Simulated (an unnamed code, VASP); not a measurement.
# Ga3AsP2: VASP beside the unnamed code, part 2 of 2

Wanted: the spread between two codes on one cell, functional and k mesh. The cell is taken from a series of runs on this material, whose earlier steps may have relaxed, scaled, displaced or heated it; both programs get it as it stands.

VASP 6.6.1 and the unnamed code.

So far: The starting structure; VASP: G0W0 gap, PBEsol.

## 3. The unnamed code: G0W0 gap, PBEsol

Level of this step: the unnamed code beside VASP: G0W0 on Kohn-Sham DFT, plane waves, PBEsol (unnamed code).

The unnamed code runs on its PAW soft_1 files.

The same cell, functional and mesh now go to the unnamed code, which takes its cutoff from its data sets.

input.yaml

```yaml
crystal:
  lattice:
    - [3.9000961645, 0.0, 0.0]
    - [0.0, 3.9000961645, 0.0]
    - [0.0, 0.0, 16.5097913006]
  atoms:
    - { symbol: Ga, position: [0.0, 0.0, 0.0406770084] }
    - { symbol: As, position: [0.5, 0.0, 0.1281726223] }
    - { symbol: Ga, position: [0.5, 0.5, 0.215535208] }
    - { symbol: As, position: [0.0, 0.5, 0.3028977937] }
    - { symbol: Ga, position: [0.0, 0.0, 0.3903934076] }
    - { symbol: P, position: [0.5, 0.0, 0.4716572027] }
    - { symbol: Ga, position: [0.5, 0.5, 0.5530310174] }
    - { symbol: P, position: [0.0, 0.5, 0.6342792214] }
    - { symbol: Ga, position: [0.0, 0.0, 0.715535208] }
    - { symbol: P, position: [0.5, 0.0, 0.7967911945] }
    - { symbol: Ga, position: [0.5, 0.5, 0.8780393986] }
    - { symbol: P, position: [0.0, 0.5, 0.9594132133] }
kpoints:
  mp_grid: { grid: [4, 4, 2] }
hamiltonian:
  xc: pbesol
  pseudopotentials: { kind: paw, paw: { folder: soft_1 }, xc_functional: pbe }
scf:
  occupations: { method: fixed }
gw:
  n_empty_bands: 265
  ecut_chi: 60
  qp_bands: [v4, c4]
  qp_kpoints: band_edges
  screening: { model: contour_deformation }
```

Launch:

```
$ dft run input.yaml --threads 2 --pin off --max-ram 73728MiB --backend cuda --events-out ev --progress --plain --runs-dir out --devices 1 --max-vram 13GiB
```

Numbers of over 12 decimals in the logs are rounded to 6 here.

The log of the run:

```text
GPUs: using 1 of 1 available (devices: 1).
Engine: dft, x86_64-unknown-linux-gnu
Pseudopotentials: kind: paw
Pseudopotential: Ga, paw, valence charge 13, recommended cutoff 420 eV (normal), soft_1/Ga.paw
Pseudopotential: As, paw, valence charge 15, recommended cutoff 420 eV (normal), soft_1/As.paw
Pseudopotential: P, paw, valence charge 5, recommended cutoff 420 eV (normal), soft_1/P.paw
Functional definition: PBEsol
  exchange = pbesol_x
  correlation = pbesol_c
device memory: the entry about to start is reckoned to put 3.1 GiB on a device that reports 46.3 GiB free (of which the cap on the GPU budget leaves the run 13.0 GiB)
GPU FFT provider: cuFFT
GPU libraries: cuBLAS 13.8.2, cuFFT 12.4.0, cuSOLVER 12.3.4
Crystal: 12 atoms, lattice volume = 251.126 Å³
Basis set: ecut = 420 eV, 4943 PW (Γ)
Bands: 77, of which v1, the nominal top of the filled ones, is band 64 counted from 1 (63 counted from 0)
Symmetry: 8 space group operations
Space group: P-4m2 (ITA 115), of the structure as read, at distance tolerance 6.3e-5 Å
k-points: 12 of 32
Non-local potential: Ga, projectors of the file, l = 0: 2, l = 1: 2, l = 2: 3, l = 3: 1
Non-local potential: As, projectors of the file, l = 0: 2, l = 1: 2, l = 2: 3, l = 3: 1
Non-local potential: P, projectors of the file, l = 0: 2, l = 1: 2, l = 2: 1
PAW form: soft (Blöchl's): semilocal exchange-correlation on the pseudo side does not see the compensation charge
PAW frozen core: Ga, regenerated for the run's functional, and the local potential with it (the file was generated under x = pbe(κ = 0.804, μ = 0.219515), c = pbe(β = 0.066725))
PAW frozen core: As, regenerated for the run's functional, and the local potential with it (the file was generated under x = pbe(κ = 0.804, μ = 0.219515), c = pbe(β = 0.066725))
PAW frozen core: P, regenerated for the run's functional, and the local potential with it (the file was generated under x = pbe(κ = 0.804, μ = 0.219515), c = pbe(β = 0.066725))
PAW one-centre angular grid: Ga, 590 points (default); XC on 64 Gauss nodes
PAW one-centre angular grid: As, 590 points (default); XC on 64 Gauss nodes
PAW one-centre angular grid: P, 110 points (default); XC on 64 Gauss nodes
Initial density: superposition of atomic densities (chi_scale 0.1, normalization cell, long waves kept (reshape's long-wave potential 0.70 eV rms))
Initial wavefunctions: pseudopotential atomic-orbital guess
GPU buffer pool allocated for 87480 grid points (all kernels)
GPU transforms: local potential and band sums: pruned to the plane-wave sphere, on 25×27×120
Functional: x = pbesol(κ = 0.804, μ = 0.123457), c = pbesol(β = 0.046)
SCF iter   1: F=—  HF=-35050.959198 eV  |F-HF|=—  |Δ(HF+E_count)|=         —  Δρ=4.54e-2  dr2=7.22e0  ethr=3.10e-3  ⟨swp⟩=5.5  Hψ=3099  notcnv=0  defer=107
preconditioner: auto → Resta (q_TF=auto, 2.438 Å⁻¹)  ε∞=4.1  [insulator: Δε(μ)=0.271 eV  Ē_g=13.900 eV  n_scr=68 (ndim 8)  ℏωp=24.4 eV  f_vac=0.000  ε∞_Penn≈4.1]
SCF iter   2: F=—  HF=-35049.851069 eV  |F-HF|=—  |Δ(HF+E_count)|=    1.11e0  Δρ=2.60e-2  dr2=1.17e0  ethr=3.10e-3  ⟨swp⟩=2.8  Hψ=1215  notcnv=0  defer=108
SCF iter   3: F=—  HF=-35049.636372 eV  |F-HF|=—  |Δ(HF+E_count)|=   2.15e-1  Δρ=9.35e-3  dr2=2.53e-1  ethr=9.16e-4  ⟨swp⟩=2.0  Hψ=1150  notcnv=0  defer=126
SCF iter   4: F=—  HF=-35049.594978 eV  |F-HF|=—  |Δ(HF+E_count)|=   4.14e-2  Δρ=1.85e-3  dr2=1.22e-2  ethr=1.97e-4  ⟨swp⟩=2.8  Hψ=1651  notcnv=0  defer=130
SCF iter   5: F=—  HF=-35049.593350 eV  |F-HF|=—  |Δ(HF+E_count)|=   1.63e-3  Δρ=1.27e-3  dr2=3.00e-3  ethr=9.56e-6  ⟨swp⟩=2.9  Hψ=1726  notcnv=0  defer=132
SCF iter   6: F=—  HF=-35049.594112 eV  |F-HF|=—  |Δ(HF+E_count)|=   7.63e-4  Δρ=4.04e-4  dr2=4.89e-4  ethr=2.35e-6  ⟨swp⟩=2.0  Hψ=1496  notcnv=0  defer=132
SCF iter   7: F=—  HF=-35049.594362 eV  |F-HF|=—  |Δ(HF+E_count)|=   2.50e-4  Δρ=1.05e-4  dr2=3.35e-5  ethr=3.82e-7  ⟨swp⟩=2.0  Hψ=1632  notcnv=0  defer=132
SCF iter   8: F=—  HF=-35049.594383 eV  |F-HF|=—  |Δ(HF+E_count)|=   2.09e-5  Δρ=3.86e-5  dr2=2.48e-6  ethr=2.62e-8  ⟨swp⟩=2.0  Hψ=1664  notcnv=0  defer=125
SCF iter   9: F=—  HF=-35049.594391 eV  |F-HF|=—  |Δ(HF+E_count)|=   8.30e-6  Δρ=1.66e-5  dr2=6.22e-7  ethr=1.94e-9  ⟨swp⟩=2.0  Hψ=1491  notcnv=0  defer=126
SCF iter  10: F=—  HF=-35049.594392 eV  |F-HF|=—  |Δ(HF+E_count)|=   4.69e-7  Δρ=5.72e-6  dr2=5.70e-8  ethr=7.81e-11  ⟨swp⟩=12.1  Hψ=5010  notcnv=0
SCF iter  11: F=-35049.594392 eV  HF=-35049.594392 eV  |F-HF|=1.32e-8  |Δ(HF+E_count)|=   2.49e-8  Δρ=1.84e-6  dr2=1.00e-8  ethr=4.45e-11  ⟨swp⟩=3.2  Hψ=2428  notcnv=0
SCF 1 converged in 11 iterations: F = -35049.594392 eV  dr2 = 1.00e-8
  greatest PAW one-centre occupation: 0.999 electrons in one spin orbital (limit 2), on the As atom at site 1 (counted from 0), in its partial waves of l = 2
[...]
k-point 1: bands = [... 60 lower, 6.8627, 6.8627, 7.1942, 7.1942, 8.6480, 8.6578, 9.1600, 9.2776, ... 9 higher]
  k-point 2: bands = [... 60 lower, 6.4245, 6.5111, 6.5577, 7.1659, 9.1947, 9.2408, 9.2930, 9.6721, ... 9 higher]
  k-point 11: bands = [... 60 lower, 4.3803, 4.4291, 4.4761, 4.4761, 9.2506, 9.2506, 9.4163, 9.4163, ... 9 higher]
--- G₀W₀: contour deformation, 6 samples at zero and on the imaginary axis and 1 off it, 32 q-points, 265 empty bands' worth ---
  eigenvalues of the whole cell's RPA ε∞ on this k-mesh (on a slab, of 1 + 4πα/V) = 12.8041, 16.8691, 16.8691; static W/v taken at q = 0 is 0.054803
  gw.qp_kpoints: band_edges: 8 of 12 stored k-points solved, in 1 pass; an edge of the gap read off the rows below is read off those points alone
    valence top: of the k-points left out ik 6 came nearest to being solved in a further pass, in band 64 (counted from 1, as in the quasiparticle table): it holds the edge there only if its correction is more favourable than any solved in that band by at least 1.202 eV; those differ by 0.126 eV
    conduction bottom: of the k-points left out ik 6 came nearest to being solved in a further pass, in band 65 (counted from 1, as in the quasiparticle table): it holds the edge there only if its correction is more favourable than any solved in that band by at least 0.628 eV; those differ by 0.539 eV
    ik  band        ε_KS         Σx   Σc(E_QP)       V_xc       Z   E_QP_lin       E_QP  E_QP is
     0    61      6.3607   -16.4112     1.8361   -14.3806  0.7605     6.1656     6.1663  root
     0    62      7.3345   -16.7180     1.2031   -15.4086  0.7717     7.2281     7.2283  root
     0    63      7.3979   -17.0508     1.5146   -15.3993  0.7706     7.2608     7.2611  root
     0    64      7.3979   -17.0508     1.5146   -15.3993  0.7706     7.2608     7.2611  root
     0    65      8.6439   -11.0459    -3.4828   -15.3083  0.7812     9.4327     9.4236  root
     0    66      8.6797    -6.9389    -3.6870   -10.9206  0.7866     8.9756     8.9744  root
     0    67      8.7330    -7.8845    -3.6909   -12.0249  0.7821     9.1855     9.1825  root
     0    68      8.9017    -7.3421    -3.7098   -11.4150  0.7847     9.2666     9.2647  root
     1    61      6.8627   -16.8025     1.6762   -14.9564  0.7636     6.6925     6.6928  root
     1    62      6.8627   -16.8025     1.6762   -14.9564  0.7636     6.6925     6.6928  root
     1    63      7.1942   -16.6897     1.5348   -15.0129  0.7707     7.0519     7.0522  root
     1    64      7.1942   -16.6897     1.5348   -15.0129  0.7707     7.0519     7.0522  root
     1    65      8.6480    -7.4899    -3.6734   -11.5419  0.7839     9.0287     9.0266  root
     1    66      8.6578    -7.0753    -3.6710   -11.0585  0.7863     8.9714     8.9700  root
     1    67      9.1600    -7.4171    -3.8127   -11.6352  0.7800     9.5679     9.5654  root
     1    68      9.2776    -7.4155    -3.8235   -11.6459  0.7805     9.6871     9.6845  root
     2    61      6.4245   -16.6190     1.8597   -14.5701  0.7606     6.2347     6.2353  root
     2    62      6.5111   -16.2953     1.5053   -14.6491  0.7661     6.3700     6.3702  root
     2    63      6.5577   -16.2727     1.4959   -14.6352  0.7667     6.4158     6.4161  root
     2    64      7.1659   -16.8985     1.6141   -15.1415  0.7695     7.0228     7.0230  root
     2    65      9.1947    -8.9441    -3.6627   -13.1547  0.7795     9.7472     9.7426  root
     2    66      9.2408    -8.6401    -3.6951   -12.8647  0.7806     9.7746     9.7703  root
     2    67      9.2930    -8.9025    -3.6836   -13.1369  0.7799     9.8486     9.8438  root
     2    68      9.6721    -7.9772    -3.8945   -12.3384  0.7761    10.1425    10.1388  root
[...]
11    61      4.3803   -15.6798     2.4042   -13.0032  0.7368     4.1062     4.1080  root
    11    62      4.4291   -15.6532     2.3792   -13.0017  0.7378     4.1551     4.1568  root
    11    63      4.4761   -15.4172     2.2785   -12.8756  0.7422     4.2114     4.2130  root
    11    64      4.4761   -15.4172     2.2785   -12.8756  0.7422     4.2114     4.2130  root
    11    65      9.2506    -7.2471    -3.6374   -11.1655  0.7870     9.5327     9.5316  root
    11    66      9.2506    -7.2471    -3.6374   -11.1655  0.7870     9.5327     9.5316  root
    11    67      9.4163    -7.1547    -3.6741   -11.0877  0.7868     9.6763     9.6753  root
    11    68      9.4163    -7.1547    -3.6741   -11.0877  0.7868     9.6763     9.6753  root
```

Wall time 22 s (1 × NVIDIA H100 80GB HBM3 (shared by up to 6 runs) with 2 threads of AMD EPYC 7R13 (Zen 3), shared host); peak memory 1.6 GiB.

## 4. Differences

Known differences besides the potentials themselves: fixed occupations in the unnamed code, narrow Gaussian smearing in VASP; the data sets hold 128 valence electrons in the unnamed code (on its PAW soft_1 files) and 108 in VASP; the cutoff is 420 eV in the unnamed code and 430 eV in VASP; the unnamed code makes its cores anew for this functional, VASP keeps those of its PBE data sets; VASP leaves aspherical gradient terms in its spheres out (LASPH is not set), the unnamed code keeps them; the unnamed code integrates over frequency by contour deformation, VASP on a grid of NOMEGA points; the unnamed code's G0W0 levels solve the quasiparticle equation, VASP's are linearised. Total energies have different zeros and are not compared.

Compared:

| quantity | unnamed code | VASP | difference |
| --- | --- | --- | --- |
| G0W0 gap on the mesh (eV) | 1.71 | 1.69 | +0.02 |
| Kohn-Sham gap under it (eV) | 1.25 | 1.25 | 0.00 |

## 5. What came out

- difference in G0W0 gap on the mesh (G0W0 gap, PBEsol): 0.020 eV

The difference in G0W0 gap on the mesh is 0.020 eV (G0W0 gap, PBEsol). The data sets hold unlike numbers of valence electrons (128 in the unnamed code and 108 in VASP), so part of the differences may come from the potentials. Such differences can come from data sets, numerical settings and the points named under the comparisons, not from the functional's error against experiment.

[Lines on the potential files, build, host, timing and source positions are cut from VASP's logs without a mark.]

[Logs are printed without paths, hosts, clocks, repeated set-up lines and the standing remarks that a program may print on its own settings, such as how far it seeks lower states.]

[Hosts, paths, dates, database ids (printed as entryN), source tags and the programs' standing remarks are cut or masked in the printed files.]

[VASP runs that did not converge can be left out without a line of their own.]
